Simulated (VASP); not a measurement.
Wanted: the native input for a VASP 6.6.1 run.

- Task: single point
- Functional: r2SCAN
- Potentials or basis: VASP PAW PBE potentials, release 64 (Os, Ba_sv, F)
- Cutoff: 520 eV
- k mesh: 5 × 5 × 5
- Occupations: gaussian, width 0.0264 eV
- Spin: no spin polarisation
- Dipole correction: no
- Further INCAR settings: ALGO = Normal; EDIFF = 1e-06; NBANDS = 28

The system is BaOsF3.

```xyz
5
Lattice="4.0751 0.0000 0.0000 0.0000 4.0751 0.0000 0.0000 0.0000 4.0751" Properties=species:S:1:pos:R:3 pbc="T T T"
Os    0.0000    0.0000    0.0000
Ba    2.0375    2.0375    2.0375
F     2.0375    0.0000    0.0000
F     0.0000    2.0375    0.0000
F     0.0000    0.0000    2.0375
```

The cell was built by a generator and needn't be a form met in nature.

These files were run (other wordings do the same):

POSCAR

```
BaOsF3
1.0
    4.0750628200      0.0000000000      0.0000000000
    0.0000000000      4.0750628200      0.0000000000
    0.0000000000      0.0000000000      4.0750628200
Os Ba F
1 1 3
Direct
    0.0000000000      0.0000000000      0.0000000000
    0.5000000000      0.5000000000      0.5000000000
    0.5000000000      0.0000000000      0.0000000000
    0.0000000000      0.5000000000      0.0000000000
    0.0000000000      0.0000000000      0.5000000000
```

INCAR.step1

```
ALGO = Normal
EDIFF = 1E-4
ENCUT = 520
GGA = PE
ISMEAR = 0
LASPH = True
LCHARG = False
LREAL = False
LWAVE = True
NBANDS = 28
NELM = 100
PREC = Accurate
SIGMA = 0.0264
```

INCAR.step2

```
ALGO = Normal
EDIFF = 1E-6
ENCUT = 520
ISIF = 2
ISMEAR = 0
ISTART = 1
LASPH = True
LCHARG = True
LELF = True
LMIXTAU = True
LREAL = False
LVHAR = True
LWAVE = False
METAGGA = R2SCAN
NBANDS = 28
NELM = 100
PREC = Accurate
SIGMA = 0.0264
```

KPOINTS

```
k-points
0
Gamma
  5 5 5
```

Potentials or basis: VASP PAW PBE potentials, release 64 (Os, Ba_sv, F).

Command:

```console
$ cat potpaw_PBE.64/Os/POTCAR potpaw_PBE.64/Ba_sv/POTCAR potpaw_PBE.64/F/POTCAR > POTCAR
$ cp INCAR.step1 INCAR
$ mpirun -np 1 vasp_std > vasp.out
$ cp INCAR.step2 INCAR
$ mpirun -np 1 vasp_std > vasp.out
```

Results of the run:

The pressure is 30.4 GPa and the band gap on the k mesh is none (metal or under the smearing width).

Caveat: the pressure on the cell as given is tens of GPa; the PAW data sets were made with another functional, which shifts forces and pressure a little; an odd number of electrons without spin polarisation forces a metal; a magnetic or distorted state may lie lower.

It took 61 s on 1 thread of Intel(R) Xeon(R) Platinum 8259CL CPU @ 2.50GHz (Skylake/Cascade Lake), on a shared host, peak memory 0.18 GiB.
